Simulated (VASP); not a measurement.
These are r2SCAN meta-GGA, VASP's PBE PAW potentials (set 64) (plane waves; VASP) values and carry that method's errors.

VASP ran on this input.

### INCAR
```
! general
SYSTEM  = PbF2(110) slab
PREC    = Normal
ENCUT   = 450
LREAL   = Auto   ! projection in real space or not
LASPH   = .TRUE.   ! aspherical one-centre terms

! electronic loop
EDIFF   = 1E-6
NELM    = 100
NELMIN  = 4
ALGO    = Normal   ! blocked Davidson
LMAXMIX = 4
LMIXTAU = .TRUE.

! smearing
ISMEAR  = 0
SIGMA   = 0.05   ! width (eV)

! functional
METAGGA = R2SCAN

! output
LWAVE   = .FALSE.
LCHARG  = .FALSE.
LORBIT  = 11   ! lm-projected
LVHAR   = .TRUE.

! other
LDIPOL  = .TRUE.
IDIPOL  = 3
DIPOL   = 0.5 0.5 0.5
```

File KPOINTS:
```
Automatic mesh
0
Gamma
5 4 1
0 0 0
```

File POSCAR:
```
PbF2(110) slab
1
    4.1856063956     0.0000000000     0.0000000000
    0.0000000000     5.9193417263     0.0000000000
    0.0000000000     0.0000000000    27.5046528255
Pb F
6 12
Direct
  0.0000000000   0.0000000000   0.3130969585
  0.5000000000   0.5000000000   0.3804365984
  0.0000000000   0.0000000000   0.4644176034
  0.5000000000   0.5000000000   0.5355823966
  0.0000000000   0.0000000000   0.6195634016
  0.5000000000   0.5000000000   0.6869030415
  0.5000000000   0.2361059543   0.3146184888
  0.0000000000   0.2402649308   0.3813781857
  0.0000000000   0.7597350692   0.3813781857
  0.5000000000   0.7638940457   0.3146184888
  0.5000000000   0.2488049042   0.4633266351
  0.0000000000   0.2511950958   0.5366733649
  0.0000000000   0.7488049042   0.5366733649
  0.5000000000   0.7511950958   0.4633266351
  0.5000000000   0.2597350692   0.6186218143
  0.0000000000   0.2638940457   0.6853815112
  0.0000000000   0.7361059543   0.6853815112
  0.5000000000   0.7402649308   0.6186218143
```

POTCAR, in this order: Pb_d F (PBE.64 set). Program: vasp_std. Read from the step before: WAVECAR.

**Question.** What will the output report for the number of irreducible k-points (NKPTS), largest plane-wave count, number of space-group operations, FFT grid (NGX, NGY, NGZ)?

**Answer.** 
| Property | Value |
|---|---|
| number of irreducible k-points (NKPTS) | 9 |
| largest plane-wave count | 14829 |
| number of space-group operations | 8 |
| FFT grid (NGX, NGY, NGZ) | 24 × 32 × 144 |

The cell is a thin slab with vacuum, built from PbF2 (fluorite, the β form): (110) face.
